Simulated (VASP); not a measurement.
The cell holds one ZrO₂ (fluorite) (111) slab, with vacuum along c, ions free to move until forces fall under 0.03 eV/Å, no reconstruction beyond this cell, dipole correction on.

```yaml
crystal:
  lattice:
    - [3.58298, 0.00000, 0.00000]
    - [-1.79149, 3.10295, 0.00000]
    - [0.00000, 0.00000, 26.63444]
  atoms:
    - { symbol: O, position: [0.33333, 0.66667, 0.30690] }
    - { symbol: O, position: [0.00000, 0.00000, 0.41671] }
    - { symbol: O, position: [0.66667, 0.33333, 0.36402] }
    - { symbol: O, position: [0.66667, 0.33333, 0.52792] }
    - { symbol: O, position: [0.33333, 0.66667, 0.47208] }
    - { symbol: O, position: [0.33333, 0.66667, 0.63598] }
    - { symbol: O, position: [0.00000, 0.00000, 0.58329] }
    - { symbol: O, position: [0.66667, 0.33333, 0.69310] }
    - { symbol: Zr, position: [0.00000, 0.00000, 0.33646] }
    - { symbol: Zr, position: [0.66667, 0.33333, 0.44458] }
    - { symbol: Zr, position: [0.33333, 0.66667, 0.55542] }
    - { symbol: Zr, position: [0.00000, 0.00000, 0.66354] }
```

Level of theory: PBEsol GGA, VASP's PBE PAW potentials (set 64) (plane waves; VASP 6.6.1). Numerical set-up: 450 eV cut-off, 7×7×1 Γ-centred mesh, Gaussian smearing of 0.050 eV, potentials O Zr_sv.

Slab and bulk use different k-meshes, so the surface energy is good to a few per cent at best.

Q: Predict its surface energy.

A: 
surface energy: 0.99 J/m²

The cell is a thin slab with vacuum, built from ZrO2 (fluorite, the high-temperature cubic form, which is unstable at 0 K; the monoclinic form is the stable one): (111) face.
